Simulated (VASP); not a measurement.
All values below come from PBE GGA with D3 dispersion (Becke-Johnson damping), VASP's PBE PAW potentials (set 64) (plane waves; VASP).

Input for VASP

INCAR:
```
LEFG = .TRUE.
ISMEAR = -5
LASPH = .TRUE.   ! aspherical one-centre terms
SYSTEM = K2S
EDIFF = 1E-7   ! SCF stop (eV)
ISIF = 2   ! forces and stress, cell fixed
PREC = Accurate
NELM = 100   ! most electronic steps
NEDOS = 601
GGA = PE   ! PBE
LCHARG = .TRUE.
ENCUT = 520
LWAVE = .FALSE.
LREAL = .FALSE.
IVDW = 12   ! D3, Becke-Johnson
ALGO = Normal
LORBIT = 11   ! lm-projected
```

**KPOINTS**
```
Automatic mesh
0
Gamma
6 6 6
0 0 0
```

POSCAR:
```
K2S
1.0
  0.0000000000   3.6664002565   3.6664002565
  3.6664002565   0.0000000000   3.6664002565
  3.6664002565   3.6664002565   0.0000000000
K S
2 1
Cartesian
  1.8332001282   1.8332001282   1.8332001282
  5.4996003847   5.4996003847   5.4996003847
  0.0000000000   0.0000000000   0.0000000000
```

POTCAR, in this order: K_sv S (PBE.64 set). Program: vasp_std.

Output

**OSZICAR**
```
       N       E                     dE             d eps       ncg     rms          rms(c)
DAV:   1     0.163011813963E+03    0.16301E+03   -0.11326E+04   512   0.130E+03
DAV:   2     0.173028588834E+01   -0.16128E+03   -0.15940E+03   584   0.347E+02
DAV:   3    -0.105815175954E+02   -0.12312E+02   -0.12291E+02   968   0.764E+01
DAV:   4    -0.108240899780E+02   -0.24257E+00   -0.24252E+00   696   0.104E+01
DAV:   5    -0.108365215502E+02   -0.12432E-01   -0.12431E-01   872   0.145E+00    0.544E+00
DAV:   6    -0.946318931058E+01    0.13733E+01   -0.41098E+00   552   0.879E+00    0.481E+00
DAV:   7    -0.938367769888E+01    0.79512E-01   -0.11606E+00   632   0.402E+00    0.384E+00
DAV:   8    -0.940127486223E+01   -0.17597E-01   -0.24049E-01   536   0.221E+00    0.509E-01
DAV:   9    -0.939604833069E+01    0.52265E-02   -0.69407E-02   664   0.956E-01    0.467E-01
DAV:  10    -0.940105856031E+01   -0.50102E-02   -0.80030E-03   512   0.423E-01    0.100E-01
DAV:  11    -0.940134830420E+01   -0.28974E-03   -0.23963E-03   680   0.185E-01    0.287E-02
DAV:  12    -0.940156708225E+01   -0.21878E-03   -0.82669E-04   536   0.111E-01    0.401E-02
DAV:  13    -0.940156014132E+01    0.69409E-05   -0.68099E-05   808   0.305E-02    0.275E-02
DAV:  14    -0.940155703266E+01    0.31087E-05   -0.28392E-05   600   0.180E-02    0.673E-03
DAV:  15    -0.940155690394E+01    0.12872E-06   -0.10191E-06   656   0.616E-03    0.271E-03
DAV:  16    -0.940155692133E+01   -0.17391E-07   -0.11867E-07   456   0.169E-03
   1 F= -.10063375E+02 E0= -.10063375E+02  d E =0.000000E+00
```

### OUTCAR
```
------------------------ aborting loop because EDIFF is reached ----------------------------------------
 Edisp (eV)   -0.66182
  FORCE on cell =-STRESS in cart. coord.  units (eV):
  Direction    XX          YY          ZZ          XY          YZ          ZX
  --------------------------------------------------------------------------------------
  Total       0.03662     0.03662     0.03662    -0.00000     0.00000     0.00000
  in kB       0.59519     0.59519     0.59519    -0.00000     0.00000     0.00000
  external pressure =        0.60 kB  Pullay stress =        0.00 kB
  volume of cell :       98.57
      direct lattice vectors                 reciprocal lattice vectors
     0.000000000  3.666400256  3.666400256    -0.136373545  0.136373545  0.136373545
     3.666400256  0.000000000  3.666400256     0.136373545 -0.136373545  0.136373545
     3.666400256  3.666400256  0.000000000     0.136373545  0.136373545 -0.136373545
  FREE ENERGIE OF THE ION-ELECTRON SYSTEM (eV)
  ---------------------------------------------------
  free  energy   TOTEN  =       -10.0633748092 eV

  energy  without entropy=      -10.0633748092  energy(sigma->0) =      -10.06337481

 total charge

# of ion       s       p       d       tot
------------------------------------------
    1        1.967   5.579   0.037   7.583
    2        1.967   5.579   0.037   7.583
    3        1.314   2.409   0.000   3.723
--------------------------------------------------
tot          5.248  13.566   0.075  18.890

 Electric field gradients after diagonalization (V/A^2)
 (convention: |V_zz| > |V_xx| > |V_yy|)
----------------------------------------------------------------------
 ion       V_xx      V_yy      V_zz     asymmetry (V_yy - V_xx)/ V_zz
----------------------------------------------------------------------
   1      -0.000    -0.000     0.000       0.000
   2      -0.000    -0.000     0.000       0.000
   3       0.000     0.000    -0.001       0.000
```
(Selected blocks of OUTCAR.)

File OUTCAR:
```
 val. band max:       -0.2464343033   @ k =   0.5000   0.5000   0.0000

 cond. band min:       2.2088251008   @ k =   0.0000   0.0000   0.0000


 Fermi energy:        -0.2294088791

 k-point     1 :       0.0000    0.0000    0.0000
  band No.  band energies     occupation
      1     -29.4125      2.00000
      2     -29.3200      2.00000
      3     -13.0161      2.00000
      4     -13.0161      2.00000
      5     -13.0161      2.00000
      6     -12.7588      2.00000
      7     -12.7588      2.00000
      8     -12.7588      2.00000
      9      -9.8862      2.00000
     10      -0.4696      2.00000
     11      -0.4696      2.00000
     12      -0.4696      2.00000
     13       2.2088      0.00000
     14       5.2229      0.00000
     15       5.2229      0.00000
     16       7.3275      0.00000

 k-point     2 :       0.1667    0.0000    0.0000
  band No.  band energies     occupation
      1     -29.4060      2.00000
      2     -29.3260      2.00000
      3     -13.0103      2.00000
      4     -13.0013      2.00000
      5     -13.0013      2.00000
      6     -12.8071      2.00000
      7     -12.7783      2.00000
      8     -12.7783      2.00000
      9      -9.8261      2.00000
     10      -0.6419      2.00000
     11      -0.4341      2.00000
     12      -0.4341      2.00000
     13       2.7647      0.00000
     14       5.2721      0.00000
     15       5.2721      0.00000
     16       6.7513      0.00000

 k-point     3 :       0.3333    0.0000    0.0000
  band No.  band energies     occupation
      1     -29.3885      2.00000
      2     -29.3423      2.00000
      3     -13.0061      2.00000
      4     -12.9589      2.00000
      5     -12.9589      2.00000
      6     -12.8901      2.00000
      7     -12.8299      2.00000
      8     -12.8299      2.00000
      9      -9.7141      2.00000
     10      -0.8319      2.00000
     11      -0.3623      2.00000
     12      -0.3623      2.00000
     13       3.7904      0.00000
...
```

The compound is K2S in the antifluorite structure. It was relaxed first.
